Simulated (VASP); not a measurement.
# BW (P-6m2) in VASP: single point with PBE

Aim: the single point of BW with PBE.

Everything below comes from runs of VASP 6.6.1. Logs are shortened: lines on timing, memory, paths and dates and some standing lists are left out, and cuts for length are marked.

## (1) Starting point

The structure is hexagonal, space group P-6m2 (No. 187). Conventional cell: a = 2.894 Å, b = 2.894 Å, c = 2.832 Å, α = 90.00°, β = 90.00°, γ = 120.00°. W (site symmetry -6m2) has 6 B at 2.19 Å as nearest neighbours. B (site symmetry -6m2) has 6 W at 2.19 Å as nearest neighbours.

The cell was built by a generator and needn't be a form met in nature.

## (2) Single point, PBE

INCAR reads:

```
SYSTEM = BW
ALGO = Normal
EDIFF = 1E-7
ENCUT = 520
GGA = PE
ISIF = 2
ISMEAR = -1
LASPH = .TRUE.
LCHARG = .FALSE.
LREAL = .FALSE.
LWAVE = .FALSE.
NBANDS = 16
NELM = 60
PREC = Accurate
SIGMA = 0.1
```

KPOINTS reads:

```
k-points
0
G
  13 13 12
  0 0 0
```

POSCAR reads:

```
BW
1.0
    2.8936640000      0.0000000000      0.0000000000
   -1.4468320000      2.5059890000      0.0000000000
    0.0000000000      0.0000000000      2.8317590000
W B
1 1
Direct
    0.0000000000      0.0000000000      0.0000000000
    0.6667000000      0.3333000000      0.5000000000
```

Potentials or basis: VASP PAW PBE potentials, release 64 (W_sv, B).

On the command line:

```bash
$ cat potpaw_PBE.64/W_sv/POTCAR potpaw_PBE.64/B/POTCAR > POTCAR
$ mpirun -np 1 vasp_std > vasp.out
```

OUTCAR:

```text
SYSTEM = BW
   EDIFF = 1E-7
   ENCUT = 520
   GGA = PE
   ISIF = 2
   ISMEAR = -1
   LASPH = .TRUE.
   LREAL = .FALSE.
   NELM = 60
   PREC = Accurate

 ion  position               nearest neighbor table
   1  0.000  0.000  0.000-   2 2.19   2 2.19   2 2.19   2 2.19   2 2.19   2 2.19
   2  0.667  0.333  0.500-   1 2.19   1 2.19   1 2.19   1 2.19   1 2.19   1 2.19

  LATTYP: Found a hexagonal cell.
 ALAT       =     2.8936640000
 C/A-ratio  =     0.9786067076

  Lattice vectors:

 A1 = (   2.8936640000,   0.0000000000,   0.0000000000)
 A2 = (  -1.4468320000,   2.5059890000,   0.0000000000)
 A3 = (   0.0000000000,   0.0000000000,   2.8317590000)

Analysis of symmetry for initial positions (statically):
=====================================================================
 Subroutine PRICEL returns:
 Original cell was already a primitive cell.

 Routine SETGRP: Setting up the symmetry group for a
 hexagonal supercell.

 Subroutine GETGRP returns: Found  4 space group operations
 (whereof  4 operations were pure point group operations)
 out of a pool of 24 trial point group operations.

The static configuration has the point symmetry C_2v.

Analysis of symmetry for dynamics (positions and initial velocities):
=====================================================================
 Subroutine PRICEL returns:
 Original cell was already a primitive cell.

 Routine SETGRP: Setting up the symmetry group for a
 hexagonal supercell.

 Subroutine GETGRP returns: Found  4 space group operations
 (whereof  4 operations were pure point group operations)
 out of a pool of 24 trial point group operations.

The dynamic configuration has the point symmetry C_2v.

 Subroutine INISYM returns: Found  4 space group operations
 (whereof  4 operations are pure point group operations),
 and found     1 'primitive' translations

----------------------------------------------------------------------------------------

                                     Primitive cell

  volume of cell :      20.5345

  direct lattice vectors                    reciprocal lattice vectors
     2.893664000  0.000000000  0.000000000     0.345582625  0.199522025  0.000000000
    -1.446832000  2.505989000  0.000000000     0.000000000  0.399044050  0.000000000
     0.000000000  0.000000000  2.831759000     0.000000000  0.000000000  0.353137396

  length of vectors
     2.893664000  2.893666136  2.831759000     0.399044345  0.399044050  0.353137396

  position of ions in fractional coordinates (direct lattice)
     0.000000000  0.000000000  0.000000000
     0.666700000  0.333300000  0.500000000

  ion indices of the primitive-cell ions
   primitive index   ion index
                 1           1
                 2           2

----------------------------------------------------------------------------------------

 KPOINTS: k-points

Automatic generation of k-mesh.
 Grid dimensions read from file:
 generate k-points for:   13   13   12

 Generating k-lattice:

  Cartesian coordinates                     Fractional coordinates (reciprocal lattice)
     0.026583279  0.015347848  0.000000000     0.076923077  0.000000000  0.000000000
     0.000000000  0.030695696  0.000000000     0.000000000  0.076923077  0.000000000
     0.000000000  0.000000000  0.029428116     0.000000000  0.000000000  0.083333333

  Length of vectors
     0.030695719  0.030695696  0.029428116

  Shift w.r.t. Gamma in fractional coordinates (k-lattice)
     0.000000000  0.000000000  0.000000000

 Subroutine IBZKPT returns following result:
 ===========================================

 Found    343 irreducible k-points:

 Following reciprocal coordinates:
            Coordinates               Weight
  0.000000  0.000000  0.000000      1.000000
  0.076923  0.000000  0.000000      4.000000
 -0.076923  0.076923  0.000000      2.000000
  0.153846 -0.000000  0.000000      4.000000
 -0.153846  0.153846  0.000000      2.000000
  0.230769  0.000000  0.000000      4.000000
[... 16 lines left out ...]
 -0.076923  0.384615  0.000000      4.000000
 -0.384615  0.307692  0.000000      4.000000
 [... further k-points ...]
   k-points           NKPTS =    343   k-points in BZ     NKDIM =    343   number of bands    NBANDS=     16
   number of dos      NEDOS =    301   number of ions     NIONS =      2
   total plane-waves  NPLWV =  13824
   dimension x,y,z NGX =    24 NGY =   24 NGZ =   24
   dimension x,y,z NGXF=    48 NGYF=   48 NGZF=   48
   ions per type =               1   1
   NGX,Y,Z   is equivalent  to a cutoff of  13.79, 13.79, 14.09 a.u.
   NGXF,Y,Z  is equivalent  to a cutoff of  27.58, 27.58, 28.18 a.u.
 SYSTEM =  BW
   PREC   = accura    normal or accurate (medium, high low for compatibility)
   ISTART =      0    job   : 0-new  1-cont  2-samecut
   ICHARG =      2    charge: 1-file 2-atom 10-const
   ISPIN  =      1    spin polarized calculation?
   LNONCOLLINEAR =      F non collinear calculations
   LSORBIT =      F    spin-orbit coupling
   LASPH  =      T    aspherical Exc in radial PAW
   ENCUT  =  520.0 eV  38.22 Ry    6.18 a.u.   5.38  5.38  5.27*2*pi/ulx,y,z
   NELM   =     60;   NELMIN=  2; NELMDL= -5     # of ELM steps
   EDIFF  = 0.1E-06   stopping-criterion for ELM
   LREAL  =      F    real-space projection
   EDIFFG = 0.1E-05   stopping-criterion for IOM
   NSW    =      0    number of steps for IOM
   IBRION =     -1    ionic relax: 0-MD 1-quasi-New 2-CG
   NFREE  =      0    steps in history (QN), initial steepest desc. (CG)
   ISIF   =      2    stress and relaxation
   ISYM   =      2    0-nonsym 1-usesym 2-fastsym
   POTIM  = 0.5000    time-step for ionic-motion
   TEBEG  =    0.0;   TEEND  =   0.0 temperature during run
   PSTRESS=    0.0 pullay stress
   NELECT =      17.0000    total number of electrons
   NUPDOWN=      -1.0000    fix difference up-down
   EMIN   =  10.00;   EMAX   =-10.00  energy-range for DOS
   EFERMI =   0.00;   METHOD = LEGACY
   ISMEAR =    -1;   SIGMA  =   0.10  broadening in eV -4-tet -1-fermi 0-gaus
   EFERMI_NEDOS =   21; number of points for ismear=-14 and -15
   IALGO  =     38    algorithm
   IMIX   =      4    mixing-type and parameters
     AMIX     =   0.40;   BMIX     =  1.00
     AMIX_MAG =   1.60;   BMIX_MAG =  1.00
  volume/ion in A,a.u.               =      10.27        69.29
  Fermi-wavevector in a.u.,A,eV,Ry     =   1.537199  2.904884 32.150285  2.362979
  Thomas-Fermi vector in A             =   2.643741
   LORBIT       =      0    0 simple, 1 ext, 2 COOP (PROOUT), +10 PAW based schemes
   GGA     = PE    functional components
   LHFCALC =     F    Hartree Fock is set to
   AEXX    =    0.0000 exact exchange contribution
   IVDW    =     0    specifies the selected vdW correction
   LEPSILON=     F    determine dielectric tensor
   LRPA    =     F    only Hartree local field effects (RPA)
 non-spin polarized calculation
  energy-cutoff  :      520.00
  volume of cell :       20.53
 maximum number of plane-waves:       580
 NGX is ok and might be reduce to    24
   NGX = 11   NGY = 11   NGZ = 11

 number of electron      17.0000000 magnetization

 Free energy of the ion-electron system (eV)
  ---------------------------------------------------
  ext. energy  EPLUGINS =         0.00000000
  ---------------------------------------------------
  free energy    TOTEN  =       -19.15941033 eV

  energy without entropy =      -19.10799843  energy(sigma->0) =      -19.13370438

 E-fermi :  10.3686     XC(G=0): -13.6871

 val. band max:       10.3656837572   @ k =  -0.3846   0.2308   0.1667
 cond. band min:      10.3793337813   @ k =   0.0000   0.0000   0.5000
 fundamental gap:      0.0136500241
 Fermi energy:        10.3685854177

 k-point     1 :       0.0000    0.0000    0.0000
  band No.  band energies     occupation
      1     -62.5731      2.00000
      2     -26.5717      2.00000
      3     -26.5717      2.00000
      4     -26.5154      2.00000
      5      -1.3565      2.00000
      6       6.7237      2.00000
[... 8 lines left out ...]
     15      27.2430      0.00000
     16      27.9515      0.00000

 k-point     2 :       0.0769    0.0000    0.0000
  band No.  band energies     occupation
      1     -62.5695      2.00000
      2     -26.6240      2.00000
      3     -26.5836      2.00000
      4     -26.5085      2.00000
      5      -1.1764      2.00000
      6       6.7992      2.00000
[... 8 lines left out ...]
     15      26.3174      0.00000
     16      28.3889      0.00000

 k-point     3 :      -0.0769    0.0769    0.0000
  band No.  band energies     occupation
      1     -62.5695      2.00000
      2     -26.6239      2.00000
      3     -26.5837      2.00000
      4     -26.5085      2.00000
      5      -1.1764      2.00000
      6       6.7991      2.00000
[... 8 lines left out ...]
     15      26.3182      0.00000
     16      28.3873      0.00000

 k-point     4 :       0.1538   -0.0000    0.0000
  band No.  band energies     occupation
      1     -62.5594      2.00000
      2     -26.7667      2.00000
      3     -26.6166      2.00000
      4     -26.4896      2.00000
      5      -0.6636      2.00000
      6       6.8648      2.00000
[... 8 lines left out ...]
     15      25.6103      0.00000
     16      29.5587      0.00000

 k-point     5 :      -0.1538    0.1538    0.0000
  band No.  band energies     occupation
      1     -62.5594      2.00000
      2     -26.7667      2.00000
      3     -26.6166      2.00000
      4     -26.4896      2.00000
      5      -0.6636      2.00000
      6       6.8647      2.00000
[... 8 lines left out ...]
     15      25.6112      0.00000
     16      29.5574      0.00000

 k-point     6 :       0.2308    0.0000    0.0000
  band No.  band energies     occupation
      1     -62.5452      2.00000
      2     -26.9633      2.00000
      3     -26.6628      2.00000
      4     -26.4627      2.00000
      5       0.1029      2.00000
      6       6.4630      2.00000
[... 8 lines left out ...]
     15      25.5596      0.00000
     16      29.6690      0.00000

 k-point     7 :      -0.2308    0.2308    0.0000
  band No.  band energies     occupation
      1     -62.5452      2.00000
      2     -26.9633      2.00000
      3     -26.6628      2.00000
      4     -26.4627      2.00000
      5       0.1030      2.00000
      6       6.4630      2.00000
[... 8 lines left out ...]
     15      25.5609      0.00000
     16      29.6685      0.00000

 k-point     8 :       0.3077   -0.0000    0.0000
  band No.  band energies     occupation
      1     -62.5301      2.00000
      2     -27.1662      2.00000
      3     -26.7113      2.00000
      4     -26.4340      2.00000
      5       0.9972      2.00000
      6       5.9104      2.00000
[... 8 lines left out ...]
     15      27.0373      0.00000
     16      28.8657      0.00000

 k-point     9 :      -0.3077    0.3077    0.0000
  band No.  band energies     occupation
      1     -62.5301      2.00000
      2     -27.1662      2.00000
      3     -26.7113      2.00000
      4     -26.4340      2.00000
      5       0.9974      2.00000
      6       5.9104      2.00000
[... 8 lines left out ...]
     15      27.0387      0.00000
     16      28.8651      0.00000
[... 172 lines left out ...]
 k-point    19 :       0.2308    0.0769    0.0000
  band No.  band energies     occupation
      1     -62.5359      2.00000
      2     -27.0749      2.00000
      3     -26.7088      2.00000
      4     -26.4449      2.00000
      5       0.6615      2.00000
      6       6.1403      2.00000
[... 8 lines left out ...]
     15      26.1362      0.00000
     16      29.5197      0.00000

 k-point    20 :      -0.0769    0.3077    0.0000
  band No.  band energies     occupation
      1     -62.5359      2.00000
      2     -27.0749      2.00000
      3     -26.7088      2.00000
      4     -26.4449      2.00000
      5       0.6615      2.00000
      6       6.1404      2.00000
[... 8 lines left out ...]
     15      26.1364      0.00000
     16      29.5199      0.00000

 k-point    21 :      -0.3077    0.2308    0.0000
  band No.  band energies     occupation
      1     -62.5359      2.00000
      2     -27.0749      2.00000
      3     -26.7088      2.00000
      4     -26.4449      2.00000
      5       0.6616      2.00000
      6       6.1403      2.00000
[... 8 lines left out ...]
     15      26.1376      0.00000
     16      29.5192      0.00000

 k-point    22 :       0.3077    0.0769    0.0000
  band No.  band energies     occupation
      1     -62.5220      2.00000
      2     -27.2514      2.00000
      3     -26.7600      2.00000
      4     -26.4186      2.00000
      5       1.5634      2.00000
      6       5.6719      2.00000
[... 8 lines left out ...]
     15      27.3917      0.00000
     16      28.7551      0.00000

 k-point    23 :      -0.0769    0.3846    0.0000
  band No.  band energies     occupation
      1     -62.5220      2.00000
      2     -27.2514      2.00000
      3     -26.7600      2.00000
      4     -26.4186      2.00000
      5       1.5635      2.00000
      6       5.6719      2.00000
[... 8 lines left out ...]
     15      27.3923      0.00000
     16      28.7546      0.00000

 k-point    24 :      -0.3846    0.3077    0.0000
  band No.  band energies     occupation
      1     -62.5220      2.00000
      2     -27.2514      2.00000
      3     -26.7600      2.00000
      4     -26.4186      2.00000
      5       1.5637      2.00000
      6       5.6718      2.00000
[... 8 lines left out ...]
     15      27.3929      0.00000
     16      28.7547      0.00000

 [... further k-points ...]
[... 5 lines left out ...]
  --------------------------------------------------------------------------------------
  -------------------------------------------------------------------------------------
  Total        4.9437879      4.9418962      7.2089477     -0.0016466      0.0000000      0.0000000
  in kB      385.7330564    385.5854653    562.4694081     -0.1284750      0.0000000      0.0000000
  external PRESSURE =     444.5959766 kB  Pullay stress =       0.0000000 kB

 VOLUME and BASIS-vectors are now :
 -----------------------------------------------------------------------------
  energy-cutoff  :      520.00
  volume of cell :       20.53
      direct lattice vectors                 reciprocal lattice vectors
     2.893664000  0.000000000  0.000000000     0.345582625  0.199522025  0.000000000
    -1.446832000  2.505989000  0.000000000     0.000000000  0.399044050  0.000000000
     0.000000000  0.000000000  2.831759000     0.000000000  0.000000000  0.353137396

 POSITION                                       TOTAL-FORCE (eV/Angst)
 -----------------------------------------------------------------------------------
      0.00000      0.00000      0.00000         0.001864     -0.001076      0.000000
      1.44698      0.83525      1.41588        -0.001864      0.001076      0.000000
 -----------------------------------------------------------------------------------
    total drift:                               -0.000002     -0.000002     -0.000000

  FREE ENERGIE OF THE ION-ELECTRON SYSTEM (eV)
  ---------------------------------------------------
  free  energy   TOTEN  =       -19.1594103282 eV

  energy  without entropy=      -19.1079984309  energy(sigma->0) =      -19.13370438
```

Wall time 28 s (1 thread of Intel Xeon 6975P-C (Granite Rapids), shared host); peak memory 0.23 GiB.

What came out:

```yaml
Free_energy: -19.1594 eV
Pressure: 44.5 GPa
Band_gap_on_the_k_mesh: none (metal or under the smearing width)
```

Forces on the atoms (eV/Å):
```
W    0.002 -0.001  0.000
B   -0.002  0.001  0.000
```

Levels at points of the mesh, in eV from the Fermi level:
```tsv
k point	band 7	band 8	band 9	band 10	band 11	band 12
(0.00, 0.00, 0.00)	-2.00	-2.00	3.11	4.06	4.06	8.82
(0.00, 0.00, 0.50)	-0.32	-0.32	0.01	0.01	5.40	7.09
```

Caveat: the pressure on the cell as given is tens of GPa. Spin-orbit coupling is left out, which matters for the levels of W.
